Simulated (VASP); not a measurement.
These are revPBE GGA, VASP's PBE PAW potentials (set 64) (plane waves; VASP) values and carry that method's errors.

A VASP calculation is set up with these files.

POSCAR:
```
EuS
6.0498630
  0.0000000000   0.5000000017   0.5000000017
  0.5000000017   0.0000000000   0.5000000017
  0.5000000017   0.5000000017   0.0000000000
Eu S
1 1
Direct
  0.0000000000   0.0000000000   0.0000000000
  0.5000000000   0.5000000000   0.5000000000
```

INCAR:
```
ALGO  =  Normal
EDIFF  =  1E-7
ENCUT  =  520
GGA  =  RE
ISIF  =  2
ISMEAR  =  0
LASPH  =  .True.
LCHARG  =  .False.
LMAXMIX  =  6
LREAL  =  .False.
LWAVE  =  .False.
NELM  =  100
PREC  =  Accurate
SIGMA  =  0.05
SYSTEM  =  EuS
```

**KPOINTS**
```
kpoints
0
gamma
8 8 8
0 0 0
```

POTCAR, in this order: Eu_2 S (PBE.64 set). Program: vasp_std.

Output of the run:

File OUTCAR:
```
 ion  position               nearest neighbor table
   1  0.000  0.000  0.000-   2 3.02   2 3.02   2 3.02   2 3.02   2 3.02   2 3.02
   2  0.500  0.500  0.500-   1 3.02   1 3.02   1 3.02   1 3.02   1 3.02   1 3.02
  LATTYP: Found a face centered cubic cell.
 ALAT       =     6.0498630200
 Subroutine PRICEL returns:
 Original cell was already a primitive cell.
 Subroutine GETGRP returns: Found 48 space group operations
The static configuration has the point symmetry O_h .
The dynamic configuration has the point symmetry O_h .
 Subroutine INISYM returns: Found 48 space group operations
 Subroutine IBZKPT returns following result:
 Found     29 irreducible k-points:

 Following reciprocal coordinates:
            Coordinates               Weight
  0.000000  0.000000  0.000000      1.000000
  0.125000  0.000000  0.000000      8.000000
  0.250000  0.000000  0.000000      8.000000
  0.375000  0.000000  0.000000      8.000000
  0.500000  0.000000  0.000000      4.000000
  0.125000  0.125000  0.000000      6.000000
  0.250000  0.125000  0.000000     24.000000
  0.375000  0.125000  0.000000     24.000000
  0.500000  0.125000  0.000000     24.000000
...
```

**OSZICAR**
```
       N       E                     dE             d eps       ncg     rms          rms(c)
DAV:   1     0.684616370072E+02    0.68462E+02   -0.56622E+03   670   0.108E+03
DAV:   2    -0.298528759525E+01   -0.71447E+02   -0.67132E+02   940   0.285E+02
DAV:   3    -0.101724341051E+02   -0.71871E+01   -0.70434E+01  1040   0.662E+01
DAV:   4    -0.103280351069E+02   -0.15560E+00   -0.15521E+00  1020   0.802E+00
DAV:   5    -0.103300167528E+02   -0.19816E-02   -0.19808E-02   989   0.948E-01    0.114E+01
DAV:   6    -0.100006542740E+02    0.32936E+00   -0.10026E+00  1012   0.569E+00    0.825E+00
DAV:   7    -0.100227619334E+02   -0.22108E-01   -0.17703E-01  1097   0.280E+00    0.330E+00
DAV:   8    -0.100339089428E+02   -0.11147E-01   -0.22228E-02   850   0.107E+00    0.166E-01
DAV:   9    -0.100348632875E+02   -0.95434E-03   -0.13145E-03   894   0.377E-01    0.161E-01
DAV:  10    -0.100356206078E+02   -0.75732E-03   -0.14859E-03   800   0.262E-01    0.951E-02
DAV:  11    -0.100355909129E+02    0.29695E-04   -0.22216E-04  1001   0.120E-01    0.164E-02
DAV:  12    -0.100355932494E+02   -0.23365E-05   -0.83476E-06   883   0.223E-02    0.192E-02
DAV:  13    -0.100355933132E+02   -0.63790E-07   -0.37608E-06   982   0.181E-02    0.503E-03
DAV:  14    -0.100355934700E+02   -0.15683E-06   -0.13167E-06  1030   0.655E-03    0.969E-04
DAV:  15    -0.100355936094E+02   -0.13942E-06   -0.30751E-08   574   0.166E-03    0.772E-04
DAV:  16    -0.100355935790E+02    0.30462E-07   -0.10091E-08   505   0.119E-03
   1 F= -.10035594E+02 E0= -.10035594E+02  d E =-.579965E-12
```

OUTCAR:
```
------------------------ aborting loop because EDIFF is reached ----------------------------------------
  FORCE on cell =-STRESS in cart. coord.  units (eV):
  Direction    XX          YY          ZZ          XY          YZ          ZX
  --------------------------------------------------------------------------------------
  Total       -0.9370279     -0.9370279     -0.9370279     -0.0000000      0.0000000      0.0000000
  in kB      -27.1198007    -27.1198007    -27.1198007     -0.0000000      0.0000000      0.0000000
  external PRESSURE =     -27.1198007 kB  Pullay stress =       0.0000000 kB
  volume of cell :       55.36
      direct lattice vectors                 reciprocal lattice vectors
     0.000000000  3.024931510  3.024931510    -0.165292999  0.165292999  0.165292999
     3.024931510  0.000000000  3.024931510     0.165292999 -0.165292999  0.165292999
     3.024931510  3.024931510  0.000000000     0.165292999  0.165292999 -0.165292999
  FREE ENERGIE OF THE ION-ELECTRON SYSTEM (eV)
  ---------------------------------------------------
  free  energy   TOTEN  =       -10.0355935790 eV

  energy  without entropy=      -10.0355935790  energy(sigma->0) =      -10.03559358
```
(Selected blocks of OUTCAR.)

File OUTCAR:
```
 val. band max:        1.5143608732   @ k =   0.0000   0.0000   0.0000

 cond. band min:       3.8286942868   @ k =   0.5000   0.5000   0.0000


 Fermi energy:         1.7349735474

 k-point     1 :       0.0000    0.0000    0.0000
  band No.  band energies     occupation
      1     -14.8363      2.00000
      2     -14.8363      2.00000
      3     -14.8363      2.00000
      4      -9.2992      2.00000
      5       1.5144      2.00000
      6       1.5144      2.00000
      7       1.5144      2.00000
      8       5.1097      0.00000
      9       5.7007      0.00000
     10       5.7007      0.00000
     11       5.7007      0.00000

 k-point     2 :       0.1250    0.0000    0.0000
  band No.  band energies     occupation
      1     -14.8913      2.00000
      2     -14.8397      2.00000
      3     -14.8397      2.00000
      4      -9.1859      2.00000
      5       0.9634      2.00000
      6       1.2913      2.00000
      7       1.2913      2.00000
      8       5.5605      0.00000
      9       5.9519      0.00000
     10       5.9519      0.00000
     11       5.9699      0.00000

 k-point     3 :       0.2500    0.0000    0.0000
  band No.  band energies     occupation
      1     -15.0179      2.00000
      2     -14.8480      2.00000
      3     -14.8480      2.00000
      4      -8.9110      2.00000
      5       0.0027      2.00000
      6       0.8516      2.00000
      7       0.8516      2.00000
      8       5.8333      0.00000
      9       6.6389      0.00000
     10       6.6389      0.00000
     11       7.2633      0.00000

 k-point     4 :       0.3750    0.0000    0.0000
  band No.  band energies     occupation
      1     -15.1367      2.00000
      2     -14.8562      2.00000
      3     -14.8562      2.00000
      4      -8.6311      2.00000
      5      -0.7429      2.00000
      6       0.4974      2.00000
      7       0.4974      2.00000
      8       6.4154      0.00000
      9       7.6244      0.00000
...
```

The 4f electrons are frozen in the core of the lanthanide potential, so 4f levels, which can set the real gap, and their magnetism are missing.

The compound is EuS in the rock salt structure. This cell is one point of a volume scan, at 1.06 of the reference volume.
